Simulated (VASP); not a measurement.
OSZICAR of a VASP run on Zr$_{32}$O$_{63}$:

File OSZICAR:
```
       N       E                     dE             d eps       ncg     rms          rms(c)
DAV:   1    -0.110288891472E+04   -0.11029E+04   -0.28790E+01   984   0.969E+00    0.147E+01
DAV:   2    -0.110260176730E+04    0.28715E+00   -0.17464E+00   956   0.280E+00    0.972E+00
DAV:   3    -0.110237229679E+04    0.22947E+00   -0.81249E-01  1056   0.158E+00    0.479E+00
DAV:   4    -0.110236145591E+04    0.10841E-01   -0.12091E-01  1144   0.514E-01    0.243E+00
DAV:   5    -0.110234905254E+04    0.12403E-01   -0.30126E-02  1040   0.262E-01    0.121E+00
DAV:   6    -0.110234729161E+04    0.17609E-02   -0.57782E-03  1016   0.114E-01    0.638E-01
DAV:   7    -0.110234664026E+04    0.65135E-03   -0.90032E-04  1216   0.534E-02    0.354E-01
DAV:   8    -0.110234650838E+04    0.13188E-03   -0.33445E-04  1072   0.317E-02    0.193E-01
DAV:   9    -0.110234649246E+04    0.15922E-04   -0.63164E-05   904   0.151E-02    0.108E-01
DAV:  10    -0.110234649802E+04   -0.55584E-05   -0.23433E-05   632   0.105E-02
   1 F= -.11023465E+04 E0= -.11023465E+04  d E =-.314109E-30
```

Q: Which electronic solver shows in the log?

A: It is blocked Davidson (ALGO = Normal, or the opening steps of other solvers). The INCAR had ALGO = Normal.

Q: Can the final energy be trusted as converged?

A: The calculation finished and met its thresholds. It stopped with EDIFF = 1E-5, NELM = 50 (HSE06 screened hybrid, plane waves, VASP's PBE PAW potentials (set 64)).  The supercell is sampled at Γ alone, which is coarse: total energies, pressure and levels can be off, energies of defects by several tenths of an eV.

The cell is a supercell of monoclinic ZrO$_2$ (baddeleyite, P2$_1$/c) with one oxygen atom removed, in the neutral state. The cell's shape comes from a PBE relaxation. The run is not spin-polarised, so no state with unpaired spins was tried.
